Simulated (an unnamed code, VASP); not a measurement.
# Cross-check of GeBr2 (1T-GeBr2, 2 layers, AB) between VASP and the unnamed code, part 2 of 2

One calculation is typed for both programs; each brings its own data sets. How far apart do they land? Of the first pair: The structure shown is the start of the unnamed-code relaxation below; VASP solves that cell, so the two are compared at the walk's first step.

VASP 6.6.1 and the unnamed code.

So far: The structure; the unnamed code: relaxation, PBE with D4; VASP: single point, PBE with D4, start cell, pair 1.

## (3) VASP: single point, PBE with D4, start cell, pair 1 (continued)

Level of this step: PBE with D4; plane waves and PAW (Br, Ge_d) (VASP).

Numbers of over 12 decimals in the logs are rounded to 6 here.

From OUTCAR (step 3):

```text
ion  position               nearest neighbor table
   1  0.667  0.333  0.409-   5 2.36   5 2.36   5 2.36
   2  0.333  0.667  0.467-   5 2.36   5 2.36   5 2.36
   3  0.000  0.000  0.533-   6 2.36   6 2.36   6 2.36
   4  0.667  0.333  0.591-   6 2.36   6 2.36   6 2.36
   5  0.000  0.000  0.438-   1 2.36   2 2.36   1 2.36   1 2.36   2 2.36   2 2.36
   6  0.333  0.667  0.562-   4 2.36   3 2.36   4 2.36   4 2.36   3 2.36   3 2.36

  LATTYP: Found a hexagonal cell.
 ALAT       =     3.2887400000
 C/A-ratio  =    14.7795757646

 Subroutine GETGRP returns: Found 12 space group operations
 (whereof  6 operations were pure point group operations)

The static configuration has the point symmetry C_3v.
 The point group associated with its full space group is D_3d.

 Found     14 irreducible k-points:

   k-points           NKPTS =     14   k-points in BZ     NKDIM =     14   number of bands    NBANDS=     34

   dimension x,y,z NGX =    24 NGY =   24 NGZ =  324
   dimension x,y,z NGXF=    48 NGYF=   48 NGZF=  648

   ENCUT  =  410.0 eV  30.13 Ry    5.49 a.u.   5.43  5.43 80.25*2*pi/ulx,y,z

   NELECT =      56.0000    total number of electrons

 k-points in reciprocal lattice and weights: Automatic mesh
   0.00000000  0.00000000  0.00000000       0.010
   0.10000000 -0.00000000  0.00000000       0.060
   0.20000000 -0.00000000  0.00000000       0.060
   0.30000000  0.00000000  0.00000000       0.060
   0.40000000 -0.00000000  0.00000000       0.060
   0.50000000 -0.00000000  0.00000000       0.030
   0.10000000  0.10000000  0.00000000       0.060
   0.20000000  0.10000000  0.00000000       0.120
   0.30000000  0.10000000  0.00000000       0.120
[...]
0.40000000  0.20000000  0.00000000       0.060
   0.30000000  0.30000000  0.00000000       0.060

 dipolmoment           0.000000      0.000000      0.000022 electrons x Angstroem

 average (electrostatic) potential at core
       1 -68.7025       2 -68.7089       3 -68.7089       4 -68.7021       5 -80.9268
       6 -80.9266

 E-fermi :   0.3264

 k-point     1 :       0.0000    0.0000    0.0000
  band No.  band energies     occupation
    ...
     24      -4.3882      2.00000
     25      -4.3542      2.00000
     26      -4.3542      2.00000
     27      -1.1098      2.00000
     28      -0.4758      2.00000
     29       0.7565      0.00037
     30       0.7926      0.00018
     31       1.9786      0.00000
     32       1.9786      0.00000
     33       2.0072      0.00000
    ...

 k-point     2 :       0.1000   -0.0000    0.0000
  band No.  band energies     occupation
    ...
     24      -4.9214      2.00000
     25      -4.2405      2.00000
     26      -4.1895      2.00000
     27      -0.5329      2.00000
     28      -0.1790      1.99992
     29       1.2233      0.00000
     30       1.4013      0.00000
     31       1.8868      0.00000
     32       2.0004      0.00000
     33       2.3025      0.00000
    ...

 k-point     3 :       0.2000   -0.0000    0.0000
  band No.  band energies     occupation
    ...
     24      -5.4271      2.00000
     25      -4.3603      2.00000
     26      -4.2861      2.00000
     27      -0.8296      2.00000
     28      -0.7640      2.00000
     29       1.3502      0.00000
     30       1.8238      0.00000
     31       2.6974      0.00000
     32       2.8017      0.00000
     33       2.9196      0.00000
    ...

  DFT-D4 for vdW energy calculation

  Edisp (eV):   -2.16969

  Total      40.22964    40.22963    32.68619     0.00000    -0.00000     0.00000
  in kB     141.57141   141.57137   115.02540     0.00000    -0.00000     0.00000
  external pressure =      132.72 kB  Pullay stress =        0.00 kB

  energy-cutoff  :      410.00
  volume of cell :      455.28
      direct lattice vectors                 reciprocal lattice vectors
     3.288740000  0.000000000  0.000000000     0.304067819  0.175553661  0.000000000
    -1.644370000  2.848132000  0.000000000     0.000000000  0.351107322  0.000000000
     0.000000000  0.000000000 48.606182000     0.000000000  0.000000000  0.020573515

 POSITION                                       TOTAL-FORCE (eV/Angst)
 -----------------------------------------------------------------------------------
      1.64437      0.94938     19.90000        -0.000000      0.000000     -5.831333
      0.00000      1.89875     22.70309         0.000000      0.000000      5.752501
      0.00000      0.00000     25.90309         0.000000     -0.000000     -5.752501
      1.64437      0.94938     28.70618         0.000000     -0.000000      5.831333
      0.00000      0.00000     21.30154        -0.000000      0.000000      0.012410
      0.00000      1.89875     27.30464         0.000000      0.000000     -0.012410
 -----------------------------------------------------------------------------------
    total drift:                               -0.000929     -0.000536      0.003689

  FREE ENERGIE OF THE ION-ELECTRON SYSTEM (eV)
  ---------------------------------------------------
  free  energy   TOTEN  =       -11.8034493972 eV

  energy  without entropy=      -11.8034435890  energy(sigma->0) =      -11.80344649

 vacuum level on the upper side and lower side of the slab         2.785         2.784

 total charge
# of ion       s       p       d       tot
------------------------------------------
    1        1.635   3.322   0.097   5.055
    2        1.636   3.323   0.099   5.058
    3        1.636   3.323   0.099   5.058
    4        1.635   3.322   0.097   5.055
    5        1.462   1.041  10.222  12.726
    6        1.462   1.041  10.222  12.726
--------------------------------------------------
tot          9.467  15.373  20.838  45.677

[... 3 further parts left out ...]
```

## (4) Differences

Known differences besides the potentials themselves: the unnamed code cuts the interaction across the vacuum, VASP repeats the sheet with a dipole correction (LDIPOL); the cutoff is 420 eV in the unnamed code and 410 eV in VASP. Total energies have different zeros and are not compared.

Forces (eV/Å; atoms numbered as in POSCAR):

```csv
atom,"unnamed code x, y, z","VASP x, y, z"
Br1,"0.000, 0.000, -5.818","0.000, 0.000, -5.831"
Br2,"0.000, 0.000, 5.747","0.000, 0.000, 5.753"
Br3,"0.000, 0.000, -5.747","0.000, 0.000, -5.753"
Br4,"0.000, 0.000, 5.818","0.000, 0.000, 5.831"
Ge5,"0.000, 0.000, 0.016","0.000, 0.000, 0.012"
Ge6,"0.000, 0.000, -0.016","0.000, 0.000, -0.012"
```

The forces differ by 4.8 meV/Å r.m.s., which is 0.2 % of the r.m.s. force of 2.730 eV/Å (both taken over all components). Where the cell holds vacuum, a pressure given here is an average over it and none of the material.

## (5) the unnamed code: relaxation, PBE with D4

This run makes the geometry at which the two programs are then compared.

The structure compared here is the end of the unnamed-code relaxation.

This is the run of step 2 again, met here at its other cell.

## (6) VASP: single point, PBE with D4, relaxed cell, pair 2

The same cell, functional, mesh and smearing now go to VASP, with its own data sets.

File INCAR:

```
SYSTEM = GeBr2
PREC = Accurate
ENCUT = 410
EDIFF = 1E-06
NELM = 120
ISMEAR = -1
SIGMA = 0.05
LREAL = .FALSE.
ALGO = Normal
GGA = PE
IVDW = 13
NBANDS = 34
LORBIT = 11
LWAVE = .FALSE.
LCHARG = .FALSE.
ISIF = 2
LDIPOL = .TRUE.
IDIPOL = 3
DIPOL = 0.5 0.5 0.5
LVHAR = .TRUE.
LASPH = .TRUE.
GGA_COMPAT = .FALSE.
EFERMI = MIDGAP
NELMDL = -8
KPAR = 2
```

File POSCAR:

```
GeBr2
1.0
    4.0003146251      0.0000000000      0.0000000000
   -2.0001573126      3.4643740885      0.0000000000
    0.0000000000      0.0000000000     48.6061819294
Br Ge
4 2
Direct
    0.6666666666      0.3333333333      0.4004259447
    0.3333333333      0.6666666666      0.4673650798
    0.9999999999      1.0000000000      0.5326349202
    0.6666666666      0.3333333333      0.5995740553
    0.9999999999      1.0000000000      0.4339189881
    0.3333333333      0.6666666666      0.5660810119
```

File KPOINTS:

```
Automatic mesh
0
Gamma
10 10 1
0 0 0
```

The projector-augmented-wave data sets are Br and Ge_d (PBE family, release 64).

The run is started by

```
$ mpirun -np 2 vasp_std
```

The program printed:

```text
[... set-up lines as in an earlier step ...]
 entering main loop
       N       E                     dE             d eps       ncg     rms          rms(c)
DAV:   1     0.451837997458E+03    0.45184E+03   -0.21044E+04  1120   0.128E+03
DAV:   2     0.633508679052E+02   -0.38849E+03   -0.38132E+03  1382   0.266E+02
DAV:   3    -0.154134089540E+02   -0.78764E+02   -0.77584E+02  1228   0.135E+02
DAV:   4    -0.193283136479E+02   -0.39149E+01   -0.38816E+01  1166   0.376E+01
[...]
DAV:  21    -0.190370741619E+02   -0.29355E-05   -0.13179E-07   656   0.124E-03    0.268E-04
DAV:  22    -0.190370758404E+02   -0.16785E-05   -0.71940E-08   638   0.941E-04    0.188E-04
DAV:  23    -0.190370760470E+02   -0.20655E-06   -0.11548E-08   476   0.597E-04
   1 F= -.20424764E+02 E0= -.20424764E+02  d E =-.717438E-10
```

Hardware: 2 MPI ranks of Intel Xeon Platinum 8259CL at 2.50GHz (Skylake/Cascade Lake), shared host.

Parts of OUTCAR (step 6):

```text
  Edisp (eV):   -1.38769

  Total      -0.15169    -0.15169    -0.13781     0.00000     0.00000     0.00000
  in kB      -0.36080    -0.36080    -0.32778     0.00000     0.00000     0.00000
  external pressure =       -0.35 kB  Pullay stress =        0.00 kB

 POSITION                                       TOTAL-FORCE (eV/Angst)
 -----------------------------------------------------------------------------------
      2.00016      1.15479     19.46318         0.000000     -0.000000     -0.002813
     -0.00000      2.30958     22.71683         0.000000     -0.000000      0.000443
      4.00031      0.00000     25.88935        -0.000000      0.000000     -0.000443
      2.00016      1.15479     29.14301        -0.000000      0.000000      0.002813
      4.00031      0.00000     21.09115         0.000000      0.000000     -0.003250
     -0.00000      2.30958     27.51504        -0.000000     -0.000000      0.003250
 -----------------------------------------------------------------------------------
    total drift:                               -0.000004      0.000004      0.000005

  FREE ENERGIE OF THE ION-ELECTRON SYSTEM (eV)
  ---------------------------------------------------
  free  energy   TOTEN  =       -20.4247638061 eV

  energy  without entropy=      -20.4247638060  energy(sigma->0) =      -20.42476381

[... 1 part as in an earlier step ...]

[... 2 further parts left out ...]
[key lines of the parts left out:]
E-fermi :  -3.3084
```

## (7) Differences

Compared:

```csv
quantity,unnamed code,VASP,difference
gap on the k mesh (eV),2.312,2.310,+0.001
```

The largest component of a force difference here is 4 meV/Å. A gap on the mesh is an upper bound, since the band edges may lie between its points. Where the cell holds vacuum, a pressure given here is an average over it and none of the material.

## (8) What came out

| Quantity | Value |
| --- | --- |
| r.m.s. force difference (single point, PBE with D4, start cell, pair 1) | 0.18 % of the r.m.s. force |
| difference in gap on the k mesh (single point, PBE with D4, relaxed cell, pair 2) | 0.0015 eV |

In words: The r.m.s. force difference is 0.18 % of the r.m.s. force (single point, PBE with D4, start cell, pair 1), within the 3 % picked in this series as the mark of a large difference. Such differences can come from data sets, numerical settings and the points named under the comparisons, not from the functional's error against experiment.

[Lines on the potential files, build, host, timing and source positions are cut from VASP's logs without a mark.]

[Logs are printed without paths, hosts, clocks, repeated set-up lines and the standing remarks that a program may print on its own settings, such as how far it seeks lower states.]

[Hosts, paths, dates, database ids (printed as entryN), source tags and the programs' standing remarks are cut or masked in the printed files.]

[VASP runs that did not converge can be left out without a line of their own.]
